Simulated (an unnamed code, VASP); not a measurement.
# Mo2N: VASP beside the unnamed code, part 2 of 2

One calculation is typed for both programs; each brings its own data sets. How far apart do they land? The cell is taken from a series of runs on this material, whose earlier steps may have relaxed, scaled, displaced or heated it; both programs get it as it stands.

VASP 6.6.1 and the unnamed code.

So far: The structure; the unnamed code: zone-centre phonons, PBE.

**3. VASP: zone-centre phonons, PBE**

Level of this step: PBE, no spin polarisation; plane waves and PAW (N, Mo_sv) (VASP).

The same cell, functional, mesh and smearing now go to VASP, with its own data sets.

Lines of VASP's logs that name or quote its potential files are left out.

Contents of INCAR:

```
SYSTEM = Mo2N
PREC = Accurate
ENCUT = 600
EDIFF = 1E-08
NELM = 120
ISMEAR = 1
SIGMA = 0.2
LREAL = .FALSE.
ALGO = Normal
GGA = PE
NBANDS = 22
LASPH = .TRUE.
LORBIT = 11
LWAVE = .FALSE.
LCHARG = .FALSE.
ISIF = 2
IBRION = 8
GGA_COMPAT = .FALSE.
NELMDL = -8
KPAR = 2
```

Contents of POSCAR:

```
Mo2N
1.0
    2.9131912600      0.0000000000      0.0000000000
   -1.4565956300      2.5228976372      0.0000000000
    0.0000000000      0.0000000000     28.6000000000
N Mo
1 2
Direct
    0.0000000000      0.0000000000      0.3496503497
    0.3333333333      0.6666666667      0.3945388671
    0.6666666667      0.3333333333      0.3047618322
```

Contents of KPOINTS:

```
Automatic mesh
0
Gamma
18 18 1
0 0 0
```

The projector-augmented-wave data sets are N and Mo_sv (PBE family, release 64).

Started as:

```
$ mpirun -np 2 vasp_std
```

Numbers of over 12 decimals in the logs are rounded to 6 here.

The program printed:

```text
[banner, memory and clock lines left out]
running    2 mpi-ranks, on    1 nodes
 distrk:  each k-point on    1 cores,    2 groups
 distr:  one band on    1 cores,    1 groups

 POSCAR found type information on POSCAR N Mo
 POSCAR found :  2 types and       3 ions
 LDA part: xc-table for (Slater+PW92), standard interpolation
 POSCAR, INCAR and KPOINTS ok, starting setup
 FFT: planning ... GRIDC
 FFT: planning ... GRID_SOFT
 FFT: planning ... GRID
 WAVECAR not read
 entering main loop
       N       E                     dE             d eps       ncg     rms          rms(c)
DAV:   1     0.300068900352E+03    0.30007E+03   -0.19533E+04  2204   0.133E+03
DAV:   2    -0.103741527032E+02   -0.31044E+03   -0.29823E+03  2038   0.349E+02
DAV:   3    -0.309669399355E+02   -0.20593E+02   -0.19455E+02  2084   0.773E+01
DAV:   4    -0.317976876301E+02   -0.83075E+00   -0.80281E+00  1976   0.140E+01
DAV:   5    -0.318307926273E+02   -0.33105E-01   -0.32967E-01  2110   0.229E+00
DAV:   6    -0.318322310753E+02   -0.14384E-02   -0.14380E-02  2186   0.389E-01
DAV:   7    -0.318322457200E+02   -0.14645E-04   -0.14643E-04  2122   0.383E-02
DAV:   8    -0.318322461597E+02   -0.43964E-06   -0.43937E-06  2138   0.555E-03    0.290E+01
DAV:   9    -0.284808743267E+02    0.33514E+01   -0.24247E+01  1898   0.332E+01    0.838E+00
DAV:  10    -0.280910694650E+02    0.38980E+00   -0.35085E+00  1880   0.116E+01    0.661E+00
DAV:  11    -0.279588747727E+02    0.13219E+00   -0.63486E-01  1820   0.598E+00    0.474E-01
DAV:  12    -0.279575299715E+02    0.13448E-02   -0.32087E-02  1892   0.142E+00    0.239E-01
DAV:  13    -0.279569069582E+02    0.62301E-03   -0.17902E-03  2052   0.340E-01    0.879E-02
DAV:  14    -0.279566576310E+02    0.24933E-03   -0.30263E-04  1990   0.113E-01    0.320E-02
[...]
DAV:  22    -0.279568584875E+02   -0.12083E-04   -0.59605E-07  1482   0.154E-03    0.342E-04
DAV:  23    -0.279568644811E+02   -0.59936E-05   -0.21699E-07  1488   0.110E-03    0.277E-04
DAV:  24    -0.279568670131E+02   -0.25320E-05   -0.90692E-08  1416   0.596E-04    0.137E-04
DAV:  25    -0.279568678726E+02   -0.85950E-06   -0.25572E-08  1242   0.382E-04    0.698E-05
DAV:  26    -0.279568680151E+02   -0.14253E-06   -0.28524E-09  1180   0.204E-04    0.212E-05
DAV:  27    -0.279568680604E+02   -0.45251E-07   -0.55183E-10  1066   0.907E-05    0.704E-06
DAV:  28    -0.279568680765E+02   -0.16112E-07   -0.18572E-10  1078   0.542E-05    0.404E-06
DAV:  29    -0.279568680776E+02   -0.11023E-08    0.22313E-10   904   0.250E-05
   1 F= -.27956868E+02 E0= -.27956452E+02  d E =-.124689E-02
 Linear response reoptimize wavefunctions to high precision
DAV:   1    -0.279568680788E+02   -0.11746E-08    0.25269E-10   976   0.148E-05
DAV:   2    -0.279568680788E+02   -0.61846E-10    0.27608E-10   886   0.644E-06
 Linear response DOF=           4
 Linear response progress:
  Degree of freedom:   1/  4
       N       E                     dE             d eps       ncg     rms          rms(c)
RMM:   1    -0.239839141237E+00   -0.23984E+00    0.61811E-02  8546   0.241E+00
RMM:   2    -0.226263617369E+00    0.13576E-01   -0.21341E-02  6330   0.610E-01    0.293E-01
RMM:   3    -0.227479322128E+00   -0.12157E-02   -0.34859E-03  6750   0.211E-01    0.157E-01
RMM:   4    -0.229032790924E+00   -0.15535E-02   -0.72689E-04  6578   0.133E-01    0.269E-02
RMM:   5    -0.229048319985E+00   -0.15529E-04   -0.66661E-05  7661   0.356E-02    0.654E-03
RMM:   6    -0.228997794123E+00    0.50526E-04   -0.59665E-06  7515   0.874E-03    0.235E-03
RMM:   7    -0.228993310580E+00    0.44835E-05   -0.64212E-07  7180   0.295E-03    0.767E-04
RMM:   8    -0.228997950291E+00   -0.46397E-05   -0.13879E-07  8007   0.122E-03    0.331E-04
RMM:   9    -0.229001701988E+00   -0.37517E-05   -0.11600E-07  7575   0.498E-04    0.748E-05
RMM:  10    -0.229000726450E+00    0.97554E-06   -0.54277E-08  7920   0.179E-04    0.219E-05
RMM:  11    -0.229000704722E+00    0.21728E-07   -0.45623E-08  8016   0.740E-05    0.826E-06
RMM:  12    -0.229000691390E+00    0.13332E-07   -0.31017E-08  7679   0.377E-05    0.366E-06
RMM:  13    -0.229000680474E+00    0.10916E-07   -0.27233E-08  7368   0.246E-05    0.146E-06
RMM:  14    -0.229000681601E+00   -0.11265E-08   -0.17603E-08  7319   0.192E-05    0.768E-07
 first order change of Fermi-energy   0.60357E-02
 force on displaced ion       1 direction 1 :  -1.126   0.000   0.000
 Linear response progress:
  Degree of freedom:   2/  4
       N       E                     dE             d eps       ncg     rms          rms(c)
RMM:   1    -0.280827157555E+00   -0.28083E+00    0.10910E-01  3488   0.249E+00
RMM:   2    -0.265990834122E+00    0.14836E-01   -0.19354E-02  2470   0.632E-01    0.712E-01
RMM:   3    -0.267076124665E+00   -0.10853E-02   -0.34286E-03  2520   0.236E-01    0.422E-01
RMM:   4    -0.276306422562E+00   -0.92303E-02   -0.94401E-03  2955   0.403E-01    0.499E-01
RMM:   5    -0.268389341104E+00    0.79171E-02   -0.55646E-03  2761   0.329E-01    0.386E-02
RMM:   6    -0.268281440253E+00    0.10790E-03   -0.17945E-04  2519   0.602E-02    0.764E-03
RMM:   7    -0.268249712298E+00    0.31728E-04   -0.90481E-06  3058   0.171E-02    0.317E-03
RMM:   8    -0.268240345810E+00    0.93665E-05   -0.75895E-08  2863   0.444E-03    0.986E-04
RMM:   9    -0.268243230067E+00   -0.28843E-05   -0.18562E-06  3024   0.139E-03    0.390E-04
RMM:  10    -0.268245444287E+00   -0.22142E-05    0.13998E-07  3027   0.564E-04    0.132E-04
RMM:  11    -0.268245098831E+00    0.34546E-06   -0.28276E-07  2893   0.226E-04    0.394E-05
RMM:  12    -0.268244914092E+00    0.18474E-06   -0.31626E-07  2861   0.133E-04    0.342E-05
RMM:  13    -0.268244951761E+00   -0.37669E-07   -0.27526E-07  2814   0.686E-05    0.189E-05
RMM:  14    -0.268244985199E+00   -0.33438E-07   -0.22874E-07  2744   0.840E-05    0.174E-05
RMM:  15    -0.268244954608E+00    0.30591E-07   -0.23657E-07  2668   0.635E-05    0.462E-06
RMM:  16    -0.268244962341E+00   -0.77330E-08   -0.23599E-07  2888   0.734E-05    0.534E-06
RMM:  17    -0.268244970330E+00   -0.79890E-08   -0.22971E-07  2754   0.350E-05    0.176E-06
RMM:  18    -0.268244961918E+00    0.84121E-08   -0.23453E-07  2508   0.272E-05    0.117E-06
RMM:  19    -0.268244961746E+00    0.17198E-09   -0.22296E-07  2448   0.240E-05    0.473E-07
RMM:  20    -0.268244962136E+00   -0.38941E-09   -0.22477E-07  2294   0.233E-05    0.185E-07
RMM:  21    -0.268244962349E+00   -0.21330E-09   -0.22169E-07  1602   0.217E-05    0.117E-07
RMM:  22    -0.268244962771E+00   -0.42192E-09   -0.22395E-07  1579   0.217E-05    0.134E-07
RMM:  23    -0.268244962196E+00    0.57505E-09   -0.22181E-07  1756   0.219E-05    0.950E-08
 first order change of Fermi-energy  -0.34600E-02
 force on displaced ion       1 direction 3 :  -0.000   0.000 -17.969
 Linear response progress:
  Degree of freedom:   3/  4
       N       E                     dE             d eps       ncg     rms          rms(c)
RMM:   1    -0.746170277324E+00   -0.74617E+00    0.37563E+00  7603   0.207E+01
RMM:   2    -0.544317807064E+00    0.20185E+00   -0.30364E-01 10463   0.391E+00    0.210E-01
RMM:   3    -0.543026107050E+00    0.12917E-02   -0.11037E-02 14380   0.610E-01    0.120E-01
RMM:   4    -0.541526162435E+00    0.14999E-02   -0.18675E-03 15433   0.225E-01    0.386E-02
RMM:   5    -0.541383105240E+00    0.14306E-03   -0.36494E-04 16612   0.771E-02    0.118E-02
RMM:   6    -0.541446830315E+00   -0.63725E-04   -0.31551E-04 14997   0.349E-02    0.129E-02
RMM:   7    -0.541521068833E+00   -0.74239E-04   -0.43753E-04 14316   0.219E-02    0.326E-03
RMM:   8    -0.541631742809E+00   -0.11067E-03   -0.30914E-04 14248   0.149E-02    0.149E-03
RMM:   9    -0.541621955313E+00    0.97875E-05   -0.17054E-04 14919   0.710E-03    0.271E-04
RMM:  10    -0.541619399111E+00    0.25562E-05   -0.11410E-04 16297   0.391E-03    0.156E-04
RMM:  11    -0.541619544493E+00   -0.14538E-06   -0.75269E-05 16220   0.237E-03    0.131E-04
RMM:  12    -0.541620965670E+00   -0.14212E-05   -0.48859E-05 15379   0.163E-03    0.778E-05
RMM:  13    -0.541622556996E+00   -0.15913E-05   -0.31010E-05 15796   0.111E-03    0.526E-05
RMM:  14    -0.541624170131E+00   -0.16131E-05   -0.19381E-05 15285   0.778E-04    0.156E-05
[...]
RMM:  21    -0.541625113862E+00   -0.14356E-06   -0.11220E-06 13611   0.867E-05    0.577E-06
RMM:  22    -0.541625099578E+00    0.14284E-07   -0.74067E-07 14164   0.659E-05    0.807E-06
RMM:  23    -0.541625127057E+00   -0.27479E-07   -0.51470E-07 14821   0.569E-05    0.716E-06
RMM:  24    -0.541625291128E+00   -0.16407E-06   -0.35373E-07 17317   0.595E-05    0.194E-06
RMM:  25    -0.541625309689E+00   -0.18561E-07   -0.20134E-07 16049   0.448E-05    0.229E-06
RMM:  26    -0.541625288986E+00    0.20703E-07   -0.15136E-07 11641   0.403E-05    0.869E-07
RMM:  27    -0.541625286763E+00    0.22235E-08   -0.11594E-07  8044   0.371E-05    0.562E-07
RMM:  28    -0.541625279287E+00    0.74755E-08   -0.83665E-08  8637   0.358E-05    0.276E-07
 first order change of Fermi-energy   0.25800E-03
 force on displaced ion       2 direction 1 :  -2.648   0.003   0.001
 Linear response progress:
  Degree of freedom:   4/  4
       N       E                     dE             d eps       ncg     rms          rms(c)
RMM:   1    -0.101050654762E+01   -0.10105E+01    0.36785E+00  1738   0.208E+01
RMM:   2    -0.801674666531E+00    0.20883E+00   -0.32691E-01  2369   0.391E+00    0.566E-01
RMM:   3    -0.802764061487E+00   -0.10894E-02   -0.75649E-03  3062   0.542E-01    0.358E-01
RMM:   4    -0.809676780304E+00   -0.69127E-02   -0.10512E-02  2845   0.447E-01    0.505E-01
RMM:   5    -0.802020623032E+00    0.76562E-02   -0.41779E-03  2531   0.318E-01    0.287E-02
RMM:   6    -0.802036799163E+00   -0.16176E-04   -0.36383E-04  3136   0.771E-02    0.848E-03
RMM:   7    -0.802065365562E+00   -0.28566E-04   -0.98171E-06  3444   0.254E-02    0.439E-03
RMM:   8    -0.802093233198E+00   -0.27868E-04   -0.14127E-05  3427   0.102E-02    0.231E-03
RMM:   9    -0.802103478127E+00   -0.10245E-04   -0.83334E-06  3269   0.576E-03    0.125E-03
RMM:  10    -0.802099256072E+00    0.42221E-05   -0.24729E-06  3139   0.302E-03    0.311E-04
RMM:  11    -0.802097431984E+00    0.18241E-05   -0.63774E-07  3371   0.155E-03    0.152E-04
RMM:  12    -0.802097707151E+00   -0.27517E-06   -0.96886E-07  3337   0.931E-04    0.814E-05
RMM:  13    -0.802097697160E+00    0.99904E-08    0.52286E-07  3335   0.591E-04    0.460E-05
RMM:  14    -0.802097899707E+00   -0.20255E-06    0.17968E-06  3418   0.413E-04    0.260E-05
[...]
RMM:  22    -0.802098319523E+00   -0.93281E-08    0.18048E-07  2817   0.521E-05    0.124E-06
RMM:  23    -0.802098323962E+00   -0.44391E-08    0.13848E-07  2763   0.482E-05    0.568E-07
RMM:  24    -0.802098323727E+00    0.23466E-09    0.15059E-07  2756   0.421E-05    0.805E-07
RMM:  25    -0.802098322296E+00    0.14310E-08    0.11787E-07  2592   0.398E-05    0.405E-07
RMM:  26    -0.802098323802E+00   -0.15064E-08    0.12748E-07  1949   0.367E-05    0.555E-07
RMM:  27    -0.802098324337E+00   -0.53450E-09    0.10172E-07  1702   0.357E-05    0.265E-07
RMM:  28    -0.802098324786E+00   -0.44905E-09    0.11370E-07  1506   0.349E-05    0.477E-07
RMM:  29    -0.802098324162E+00    0.62352E-09    0.89956E-08  1390   0.345E-05    0.277E-07
 first order change of Fermi-energy  -0.30751E-01
 force on displaced ion       2 direction 3 :  -0.000   0.000 -12.609
 Linear response finished
```

Parts of OUTCAR (step 3):

```text
ion  position               nearest neighbor table
   1  0.000  0.000  0.350-   2 2.12   2 2.12   2 2.12   3 2.12   3 2.12   3 2.12
   2  0.333  0.667  0.395-   1 2.12   1 2.12   1 2.12   3 3.07   3 3.07   3 3.07
   3  0.667  0.333  0.305-   1 2.12   1 2.12   1 2.12   2 3.07   2 3.07   2 3.07

  LATTYP: Found a hexagonal cell.
 ALAT       =     2.9131912600
 C/A-ratio  =     9.8174124002

 Subroutine GETGRP returns: Found 12 space group operations
 (whereof  6 operations were pure point group operations)

The static configuration has the point symmetry C_3v.
 The point group associated with its full space group is D_3d.

 Found     37 irreducible k-points:

   k-points           NKPTS =     37   k-points in BZ     NKDIM =     37   number of bands    NBANDS=     22

   dimension x,y,z NGX =    24 NGY =   24 NGZ =  240
   dimension x,y,z NGXF=    48 NGYF=   48 NGZF=  480

   ENCUT  =  600.0 eV  44.10 Ry    6.64 a.u.   5.82  5.82 57.12*2*pi/ulx,y,z

   NELECT =      33.0000    total number of electrons

 k-points in reciprocal lattice and weights: Automatic mesh
   0.00000000  0.00000000  0.00000000       0.003
   0.05555556  0.00000000  0.00000000       0.019
   0.11111111  0.00000000  0.00000000       0.019
   0.16666667  0.00000000  0.00000000       0.019
   0.22222222  0.00000000  0.00000000       0.019
   0.27777778  0.00000000  0.00000000       0.019
   0.33333333  0.00000000  0.00000000       0.019
   0.38888889 -0.00000000  0.00000000       0.019
   0.44444444  0.00000000  0.00000000       0.019
[...]
0.33333333  0.27777778  0.00000000       0.037
   0.33333333  0.33333333  0.00000000       0.006

 average (electrostatic) potential at core
       1 -72.7953       2 -84.1063       3 -84.1063

  Total       -2.4467350     -2.4467350      0.0549358      0.0000000      0.0000000      0.0000000
  in kB      -18.6493140    -18.6493140      0.4187272      0.0000000      0.0000000      0.0000000
  external PRESSURE =     -12.2933002 kB  Pullay stress =       0.0000000 kB

  energy-cutoff  :      600.00
  volume of cell :      210.20
      direct lattice vectors                 reciprocal lattice vectors
     2.913191260  0.000000000  0.000000000     0.343266168  0.198184814  0.000000000
    -1.456595630  2.522897637  0.000000000     0.000000000  0.396369629  0.000000000
     0.000000000  0.000000000 28.600000000     0.000000000  0.000000000  0.034965035

 POSITION                                       TOTAL-FORCE (eV/Angst)
 -----------------------------------------------------------------------------------
      0.00000      0.00000     10.00000        -0.000000     -0.000000     -0.000000
     -0.00000      1.68193     11.28381        -0.000000      0.000000      0.045403
      1.45660      0.84097      8.71619         0.000000     -0.000000     -0.045403
 -----------------------------------------------------------------------------------
    total drift:                                0.000000      0.000000     -0.000012

 Eigenvectors and eigenvalues of the dynamical matrix
 ----------------------------------------------------

   1 f  =   18.344980 THz   115.264909 2PiTHz  611.922666 cm-1    75.868707 meV
             X         Y         Z           dx          dy          dz
      0.000000  0.000000 10.000000     0.000000   -0.000000    0.965414
     -0.000000  1.681932 11.283812     0.000000   -0.000000   -0.184358
      1.456596  0.840966  8.716188    -0.000000    0.000000   -0.184358

   2 f  =    6.431472 THz    40.410132 2PiTHz  214.530820 cm-1    26.598420 meV
             X         Y         Z           dx          dy          dz
      0.000000  0.000000 10.000000     0.000000   -0.000000   -0.000000
     -0.000000  1.681932 11.283812     0.000000   -0.000000   -0.707107
      1.456596  0.840966  8.716188    -0.000000    0.000000    0.707107

   3 f  =    4.589125 THz    28.834323 2PiTHz  153.076736 cm-1    18.979088 meV
             X         Y         Z           dx          dy          dz
      0.000000  0.000000 10.000000     0.966200   -0.000002   -0.000000
     -0.000000  1.681932 11.283812    -0.182288    0.000000   -0.000000
      1.456596  0.840966  8.716188    -0.182288    0.000000   -0.000000

   4 f  =    4.589125 THz    28.834323 2PiTHz  153.076736 cm-1    18.979088 meV
             X         Y         Z           dx          dy          dz
      0.000000  0.000000 10.000000    -0.000002   -0.966200    0.000000
     -0.000000  1.681932 11.283812     0.000000    0.182288    0.000000
      1.456596  0.840966  8.716188     0.000000    0.182288    0.000000

   5 f  =    3.477165 THz    21.847672 2PiTHz  115.985737 cm-1    14.380392 meV
             X         Y         Z           dx          dy          dz
      0.000000  0.000000 10.000000     0.000000    0.000000    0.000000
     -0.000000  1.681932 11.283812    -0.707107    0.000004    0.000000
      1.456596  0.840966  8.716188     0.707107   -0.000004    0.000000

   6 f  =    3.477165 THz    21.847672 2PiTHz  115.985737 cm-1    14.380392 meV
             X         Y         Z           dx          dy          dz
      0.000000  0.000000 10.000000    -0.000000   -0.000000   -0.000000
     -0.000000  1.681932 11.283812     0.000004    0.707107   -0.000000
      1.456596  0.840966  8.716188    -0.000004   -0.707107   -0.000000

   7 f/i=    0.001089 THz     0.006843 2PiTHz    0.036329 cm-1     0.004504 meV
             X         Y         Z           dx          dy          dz
      0.000000  0.000000 10.000000     0.000000    0.000000    0.260721
     -0.000000  1.681932 11.283812     0.000000    0.000000    0.682651
      1.456596  0.840966  8.716188     0.000000    0.000000    0.682651

   8 f/i=    0.014177 THz     0.089079 2PiTHz    0.472905 cm-1     0.058633 meV
             X         Y         Z           dx          dy          dz
      0.000000  0.000000 10.000000     0.057620   -0.251273    0.000000
     -0.000000  1.681932 11.283812     0.152705   -0.665922    0.000000
      1.456596  0.840966  8.716188     0.152705   -0.665922    0.000000

   9 f/i=    0.014177 THz     0.089079 2PiTHz    0.472905 cm-1     0.058633 meV
             X         Y         Z           dx          dy          dz
      0.000000  0.000000 10.000000    -0.251273   -0.057620    0.000000
     -0.000000  1.681932 11.283812    -0.665922   -0.152705    0.000000
      1.456596  0.840966  8.716188    -0.665922   -0.152705    0.000000

 ELASTIC MODULI CONTR FROM IONIC RELAXATION (kBar)
 Direction    XX          YY          ZZ          XY          YZ          ZX
 --------------------------------------------------------------------------------
 XX        -268.5359   -215.4547   -313.9582     -0.0000     29.7610      0.0000
 YY        -215.4547   -268.5359   -313.9582     -0.0000    -29.7610      0.0000
 ZZ        -313.9582   -313.9582   -407.3210     -0.0000      0.0000      0.0000
 XY          -0.0000     -0.0000     -0.0000    -26.5406     -0.0000     45.5743
 YZ          29.7610    -29.7610      0.0000     -0.0000    -33.3721      0.0000
 ZX           0.0000      0.0000      0.0000     45.5743      0.0000    -78.2581
 --------------------------------------------------------------------------------
```

This run has no spin polarisation, so a moment on Mo, if there is one, isn't seen. Its electron count is odd, so without a moment it is a metal by construction. Energies printed during the response cycles are not total energies of the cell.

**4. Differences**

Known differences besides the potentials themselves: the unnamed code cuts the interaction across the vacuum, VASP repeats the sheet without a dipole correction; the cutoff is 420 eV in the unnamed code and 600 eV in VASP. Total energies have different zeros and are not compared.

The two programs side by side:

| quantity | unnamed code | VASP | difference |
| --- | --- | --- | --- |
| optical mode 1 to 2 (cm⁻¹) | 115.7 | 116.0 | -0.25 % |
| optical mode 3 to 4 (cm⁻¹) | 151.1 | 153.1 | -1.28 % |
| optical mode 5 (cm⁻¹) | 214.0 | 214.5 | -0.27 % |
| optical mode 6 (cm⁻¹) | 610.9 | 611.9 | -0.16 % |

Modes are paired by rising frequency, not by their patterns, so a pair may set unlike modes beside each other; they are those without the splitting of longitudinal modes. Where the cell holds vacuum, a pressure given here is an average over it and none of the material.

**5. What came out**

```yaml
r_m_s_difference_of_the_optical_zone_centre_modes_each_program_s_sorted_by_frequency_zone_centre_phonons_pbe: 1.2 cm⁻¹
difference_in_optical_mode_3_to_4_zone_centre_phonons_pbe: -1.3 %
```

**Reading.** The r.m.s. difference of the optical zone-centre modes, each program's sorted by frequency is 1.2 cm⁻¹ (zone-centre phonons, PBE). Among the rows given in per cent, the largest difference of the zone-centre phonons, PBE pair is in optical mode 3 to 4, -1.3 %. How closely two codes agree says nothing of how well the functional describes the real material.

[Lines on the potential files, build, host, timing and source positions are cut from VASP's logs without a mark.]

[Logs are printed without paths, hosts, clocks, repeated set-up lines and the standing remarks that a program may print on its own settings, such as how far it seeks lower states.]

[Hosts, paths, dates, database ids (printed as entryN), source tags and the programs' standing remarks are cut or masked in the printed files.]

[VASP runs that did not converge can be left out without a line of their own.]
